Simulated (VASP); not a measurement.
# HfPbO3 (Pm-3m) in VASP: further runs

HfPbO3 is run at these levels: PBEsol; tasks: single point.

All numbers are computed with VASP 6.6.1; they aren't measurements. Logs are shortened: lines on timing, memory, paths and dates and some standing lists are left out, and cuts for length are marked.

### Step 1. The cell of the first run

The structure is cubic, space group Pm-3m (No. 221). The conventional cell has a = 4.132 Å, b = 4.132 Å, c = 4.132 Å, α = 90.00°, β = 90.00°, γ = 90.00°. Within 3.8 Å of Pb (site symmetry m-3m) lie 12 O at 2.92 Å and 8 Hf at 3.58 Å. Within 2.7 Å of Hf (site symmetry m-3m) lie 6 O at 2.07 Å. Within 2.7 Å of O (site symmetry 4/mmm) lie 2 Hf at 2.07 Å.

### Step 2. Single point, PBEsol

The input, INCAR:

```
SYSTEM = HfPbO3
PREC = Accurate ; ENCUT = 600
EDIFF = 1E-6 ; ISMEAR = 1
SIGMA = 0.05 ; LREAL = .False.
LASPH = .True. ; NELM = 120
ALGO = Normal ; ISIF = 2
LWAVE = .False. ; LCHARG = .False.
GGA = PS ; NBANDS = 29
GGA_COMPAT = .False.
```

The input, KPOINTS:

```
Automatic mesh
0
Gamma
  4 4 4
  0 0 0
```

The input, POSCAR:

```
HfPbO3
1.0
    4.1319958667      0.0000000000      0.0000000000
    0.0000000000      4.1319958667      0.0000000000
    0.0000000000      0.0000000000      4.1319958667
Pb Hf O
1 1 3
Direct
    0.0000000000      0.0000000000      0.0000000000
    0.5000000000      0.5000000000      0.5000000000
    0.5000000000      0.5000000000      0.0000000000
    0.5000000000      0.0000000000      0.5000000000
    0.0000000000      0.5000000000      0.5000000000
```

Potentials or basis: VASP PAW PBE potentials, release 64 (Pb_d, Hf_pv, O).

Launch:

```console
> cat potpaw_PBE.64/Pb_d/POTCAR potpaw_PBE.64/Hf_pv/POTCAR potpaw_PBE.64/O/POTCAR > POTCAR
> mpirun -np 1 vasp_std > vasp.out
```

OUTCAR:

```text
SYSTEM = HfPbO3
   PREC = Accurate
   ENCUT = 600
   EDIFF = 1E-6
   ISMEAR = 1
   LREAL = .False.
   LASPH = .True.
   NELM = 120
   ISIF = 2
   GGA = PS

 ion  position               nearest neighbor table
   1  0.000  0.000  0.000-   3 2.92   4 2.92   5 2.92   4 2.92   5 2.92   3 2.92   5 2.92   5 2.92
                             3 2.92   4 2.92   4 2.92   3 2.92   2 3.58   2 3.58   2 3.58   2 3.58
   2  0.500  0.500  0.500-   3 2.07   4 2.07   5 2.07   3 2.07   4 2.07   5 2.07   1 3.58   1 3.58
                             1 3.58   1 3.58   1 3.58   1 3.58   1 3.58   1 3.58
   3  0.500  0.500  0.000-   2 2.07   2 2.07   1 2.92   1 2.92   1 2.92   1 2.92
   4  0.500  0.000  0.500-   2 2.07   2 2.07   1 2.92   1 2.92   1 2.92   1 2.92
   5  0.000  0.500  0.500-   2 2.07   2 2.07   1 2.92   1 2.92   1 2.92   1 2.92

  LATTYP: Found a simple cubic cell.
 ALAT       =     4.1319958667

  Lattice vectors:

 A1 = (   4.1319958667,   0.0000000000,   0.0000000000)
 A2 = (   0.0000000000,   4.1319958667,   0.0000000000)
 A3 = (   0.0000000000,   0.0000000000,   4.1319958667)

Analysis of symmetry for initial positions (statically):
=====================================================================
 Subroutine PRICEL returns:
 Original cell was already a primitive cell.

 Routine SETGRP: Setting up the symmetry group for a
 simple cubic supercell.

 Subroutine GETGRP returns: Found 48 space group operations
 (whereof 48 operations were pure point group operations)
 out of a pool of 48 trial point group operations.

The static configuration has the point symmetry O_h .

Analysis of symmetry for dynamics (positions and initial velocities):
=====================================================================
 Subroutine PRICEL returns:
 Original cell was already a primitive cell.

 Routine SETGRP: Setting up the symmetry group for a
 simple cubic supercell.

 Subroutine GETGRP returns: Found 48 space group operations
 (whereof 48 operations were pure point group operations)
 out of a pool of 48 trial point group operations.

The dynamic configuration has the point symmetry O_h .

 Subroutine INISYM returns: Found 48 space group operations
 (whereof 48 operations are pure point group operations),
 and found     1 'primitive' translations

----------------------------------------------------------------------------------------

                                     Primitive cell

  volume of cell :      70.5472

  direct lattice vectors                    reciprocal lattice vectors
     4.131995867  0.000000000  0.000000000     0.242013795  0.000000000  0.000000000
     0.000000000  4.131995867  0.000000000     0.000000000  0.242013795  0.000000000
     0.000000000  0.000000000  4.131995867     0.000000000  0.000000000  0.242013795

  length of vectors
     4.131995867  4.131995867  4.131995867     0.242013795  0.242013795  0.242013795

  position of ions in fractional coordinates (direct lattice)
     0.000000000  0.000000000  0.000000000
     0.500000000  0.500000000  0.500000000
     0.500000000  0.500000000  0.000000000
     0.500000000  0.000000000  0.500000000
     0.000000000  0.500000000  0.500000000

  ion indices of the primitive-cell ions
   primitive index   ion index
                 1           1
                 2           2
                 3           3
                 4           4
                 5           5

----------------------------------------------------------------------------------------

 KPOINTS: Automatic mesh

Automatic generation of k-mesh.
 Grid dimensions read from file:
 generate k-points for:    4    4    4

 Generating k-lattice:

  Cartesian coordinates                     Fractional coordinates (reciprocal lattice)
     0.060503449  0.000000000  0.000000000     0.250000000  0.000000000  0.000000000
     0.000000000  0.060503449  0.000000000     0.000000000  0.250000000  0.000000000
     0.000000000  0.000000000  0.060503449     0.000000000  0.000000000  0.250000000

  Length of vectors
     0.060503449  0.060503449  0.060503449

  Shift w.r.t. Gamma in fractional coordinates (k-lattice)
     0.000000000  0.000000000  0.000000000

 Subroutine IBZKPT returns following result:
 ===========================================

 Found     10 irreducible k-points:

 Following reciprocal coordinates:
            Coordinates               Weight
  0.000000  0.000000  0.000000      1.000000
  0.250000  0.000000  0.000000      6.000000
  0.500000  0.000000  0.000000      3.000000
  0.250000  0.250000  0.000000     12.000000
  0.500000  0.250000  0.000000     12.000000
  0.500000  0.500000  0.000000      3.000000
  0.250000  0.250000  0.250000      8.000000
  0.500000  0.250000  0.250000     12.000000
  0.500000  0.500000  0.250000      6.000000
  0.500000  0.500000  0.500000      1.000000
   k-points           NKPTS =     10   k-points in BZ     NKDIM =     10   number of bands    NBANDS=     29
   number of dos      NEDOS =    301   number of ions     NIONS =      5
   total plane-waves  NPLWV =  46656
   dimension x,y,z NGX =    36 NGY =   36 NGZ =   36
   dimension x,y,z NGXF=    72 NGYF=   72 NGZF=   72
   ions per type =               1   1   3
   NGX,Y,Z   is equivalent  to a cutoff of  14.48, 14.48, 14.48 a.u.
   NGXF,Y,Z  is equivalent  to a cutoff of  28.97, 28.97, 28.97 a.u.
 SYSTEM =  HfPbO3
   PREC   = accura    normal or accurate (medium, high low for compatibility)
   ISTART =      0    job   : 0-new  1-cont  2-samecut
   ICHARG =      2    charge: 1-file 2-atom 10-const
   ISPIN  =      1    spin polarized calculation?
   LNONCOLLINEAR =      F non collinear calculations
   LSORBIT =      F    spin-orbit coupling
   LASPH  =      T    aspherical Exc in radial PAW
   ENCUT  =  600.0 eV  44.10 Ry    6.64 a.u.   8.25  8.25  8.25*2*pi/ulx,y,z
   NELM   =    120;   NELMIN=  2; NELMDL= -5     # of ELM steps
   EDIFF  = 0.1E-05   stopping-criterion for ELM
   LREAL  =      F    real-space projection
   EDIFFG = 0.1E-04   stopping-criterion for IOM
   NSW    =      0    number of steps for IOM
   IBRION =     -1    ionic relax: 0-MD 1-quasi-New 2-CG
   NFREE  =      0    steps in history (QN), initial steepest desc. (CG)
   ISIF   =      2    stress and relaxation
   ISYM   =      2    0-nonsym 1-usesym 2-fastsym
   POTIM  = 0.5000    time-step for ionic-motion
   TEBEG  =    0.0;   TEEND  =   0.0 temperature during run
   PSTRESS=    0.0 pullay stress
   NELECT =      42.0000    total number of electrons
   NUPDOWN=      -1.0000    fix difference up-down
   EMIN   =  10.00;   EMAX   =-10.00  energy-range for DOS
   EFERMI =   0.00;   METHOD = LEGACY
   ISMEAR =     1;   SIGMA  =   0.05  broadening in eV -4-tet -1-fermi 0-gaus
   EFERMI_NEDOS =   21; number of points for ismear=-14 and -15
   IALGO  =     38    algorithm
   IMIX   =      4    mixing-type and parameters
     AMIX     =   0.40;   BMIX     =  1.00
     AMIX_MAG =   1.60;   BMIX_MAG =  1.00
  volume/ion in A,a.u.               =      14.11        95.22
  Fermi-wavevector in a.u.,A,eV,Ry     =   1.377203  2.602537 25.806019  1.896689
  Thomas-Fermi vector in A             =   2.502378
   LORBIT       =      0    0 simple, 1 ext, 2 COOP (PROOUT), +10 PAW based schemes
   GGA     = PS    functional components
   LHFCALC =     F    Hartree Fock is set to
   AEXX    =    0.0000 exact exchange contribution
   IVDW    =     0    specifies the selected vdW correction
   LEPSILON=     F    determine dielectric tensor
   LRPA    =     F    only Hartree local field effects (RPA)
 non-spin polarized calculation
 Methfessel and Paxton  Order N= 1 SIGMA  =   0.05
  energy-cutoff  :      600.00
  volume of cell :       70.55
 maximum number of plane-waves:      2373
 NGX is ok and might be reduce to    36
   NGX = 17   NGY = 17   NGZ = 17

 number of electron      41.9999992 magnetization

 Free energy of the ion-electron system (eV)
  ---------------------------------------------------
  ext. energy  EPLUGINS =         0.00000000
  ---------------------------------------------------
  free energy    TOTEN  =       -43.03274947 eV

  energy without entropy =      -43.03350695  energy(sigma->0) =      -43.03300196

 E-fermi :   4.0296     XC(G=0): -11.3101

 val. band max:        3.9993133729   @ k =   0.5000   0.5000   0.0000
 cond. band min:       6.3613541501   @ k =   0.5000   0.0000   0.0000
 fundamental gap:      2.3620407772
 Fermi energy:         4.0296463324

 k-point     1 :       0.0000    0.0000    0.0000
  band No.  band energies     occupation
      1     -24.6438      2.00000
      2     -24.6438      2.00000
      3     -24.6438      2.00000
      4     -13.0703      2.00000
      5     -12.3492      2.00000
      6     -12.3492      2.00000
[... 21 lines left out ...]
     28      12.4379      0.00000
     29      12.4379      0.00000

 k-point     2 :       0.2500    0.0000    0.0000
  band No.  band energies     occupation
      1     -24.7188      2.00000
      2     -24.6417      2.00000
      3     -24.6417      2.00000
      4     -12.8474      2.00000
      5     -12.2661      2.00000
      6     -12.0941      2.00000
[... 21 lines left out ...]
     28      12.6529      0.00000
     29      14.0173      0.00000

 k-point     3 :       0.5000    0.0000    0.0000
  band No.  band energies     occupation
      1     -24.7915      2.00000
      2     -24.6395      2.00000
      3     -24.6395      2.00000
      4     -12.6904      2.00000
      5     -12.1555      2.00000
      6     -11.8221      2.00000
[... 21 lines left out ...]
     28      12.7674      0.00000
     29      14.5268      0.00000

 k-point     4 :       0.2500    0.2500    0.0000
  band No.  band energies     occupation
      1     -24.7168      2.00000
      2     -24.7154      2.00000
      3     -24.6394      2.00000
      4     -12.6591      2.00000
      5     -12.0624      2.00000
      6     -11.9728      2.00000
[... 149 lines left out ...]
     28      14.9261      0.00000
     29      15.9157      0.00000

 k-point     9 :       0.5000    0.5000    0.2500
  band No.  band energies     occupation
      1     -24.7829      2.00000
      2     -24.7829      2.00000
      3     -24.7087      2.00000
      4     -12.2621      2.00000
      5     -11.8486      2.00000
      6     -11.8486      2.00000
[... 21 lines left out ...]
     28      14.4235      0.00000
     29      16.4628      0.00000

 k-point    10 :       0.5000    0.5000    0.5000
  band No.  band energies     occupation
      1     -24.7804      2.00000
      2     -24.7804      2.00000
      3     -24.7804      2.00000
      4     -11.9692      2.00000
      5     -11.9692      2.00000
      6     -11.9692      2.00000
[... 21 lines left out ...]
     28      14.4910      0.00000
     29      14.4910      0.00000

------------------------ aborting loop because EDIFF is reached ----------------------------------------

  FORCE on cell =-STRESS in cart. coord.  units (eV):
  Direction    XX          YY          ZZ          XY          YZ          ZX
  --------------------------------------------------------------------------------------
  -------------------------------------------------------------------------------------
  Total       -1.4116603     -1.4116603     -1.4116603      0.0000000      0.0000000     -0.0000000
  in kB      -32.0598241    -32.0598241    -32.0598241      0.0000000      0.0000000     -0.0000000
  external PRESSURE =     -32.0598241 kB  Pullay stress =       0.0000000 kB

 VOLUME and BASIS-vectors are now :
 -----------------------------------------------------------------------------
  energy-cutoff  :      600.00
  volume of cell :       70.55
      direct lattice vectors                 reciprocal lattice vectors
     4.131995867  0.000000000  0.000000000     0.242013795  0.000000000  0.000000000
     0.000000000  4.131995867  0.000000000     0.000000000  0.242013795  0.000000000
     0.000000000  0.000000000  4.131995867     0.000000000  0.000000000  0.242013795

 POSITION                                       TOTAL-FORCE (eV/Angst)
 -----------------------------------------------------------------------------------
      0.00000      0.00000      0.00000         0.000000      0.000000      0.000000
      2.06600      2.06600      2.06600         0.000000      0.000000      0.000000
      2.06600      2.06600      0.00000         0.000000      0.000000      0.000000
      2.06600      0.00000      2.06600         0.000000      0.000000      0.000000
      0.00000      2.06600      2.06600         0.000000      0.000000      0.000000
 -----------------------------------------------------------------------------------
    total drift:                                0.000000      0.000000      0.000000

  FREE ENERGIE OF THE ION-ELECTRON SYSTEM (eV)
  ---------------------------------------------------
  free  energy   TOTEN  =       -43.0327494694 eV

  energy  without entropy=      -43.0335069491  energy(sigma->0) =      -43.03300196
```

Wall time 22 s (1 thread of Intel Xeon 8481C, shared host); peak memory 0.22 GiB.

What came out:

* Free energy: -43.0327 eV
* Pressure: -3.2 GPa
* Band gap on the k mesh: 2.36 eV (least direct gap 2.38 eV)

Caveat: the cell stands under tension; the PAW data sets were made with another functional, which shifts forces and pressure a little; spin-orbit coupling is left out, which moves the levels of the heavy elements. A k mesh can miss the band edges.

### Step 3. Single point, PBEsol

The input, INCAR:

```
  PREC = Accurate
  ENCUT = 600
  EDIFF = 1E-6
  ISMEAR = -1
  SIGMA = 0.5
  LREAL = F
  LASPH = T
  NELM = 120
  ALGO = Normal
  ISIF = 2
  LWAVE = F
  LCHARG = F
  GGA = PS
  NBANDS = 29
  GGA_COMPAT = F
```

The input, KPOINTS:

```
Automatic mesh
0
Gamma
  4 4 4
```

POSCAR is that of step 2.

Potentials or basis: VASP PAW PBE potentials, release 64 (Pb_d, Hf_pv, O).

Launch:

```console
> cat potpaw_PBE.64/Pb_d/POTCAR potpaw_PBE.64/Hf_pv/POTCAR potpaw_PBE.64/O/POTCAR > POTCAR
> mpirun -np 1 vasp_std > vasp.out
```

Run time: 24 s. Hardware: 1 thread of Intel Xeon 8481C, shared host; peak memory 0.21 GiB.

It converged, with:

```
Free energy            : -43.1010 eV
Pressure               : -2.7 GPa
Band gap on the k mesh : 2.42 eV (least direct gap 2.43 eV)
```

Levels at points of the mesh, in eV from the valence-band top:
| k point | band 19 | band 20 | band 21 | band 22 | band 23 | band 24 |
| --- | --- | --- | --- | --- | --- | --- |
| (0.00, 0.00, 0.00) | -0.47 | -0.47 | -0.47 | 4.16 | 4.16 | 4.16 |
| (0.50, 0.00, 0.00) | -0.50 | -0.50 | -0.01 | 2.42 | 4.22 | 5.28 |
| (0.50, 0.50, 0.00) | -1.53 | -1.02 | 0.00 | 4.43 | 4.53 | 4.53 |
| (0.50, 0.50, 0.50) | -0.03 | -0.03 | -0.03 | 5.84 | 5.84 | 5.84 |

Caveat: so wide a smearing shifts energies and pressures; the PAW data sets were made with another functional, which shifts forces and pressure a little; spin-orbit coupling is left out, which moves the levels of the heavy elements.
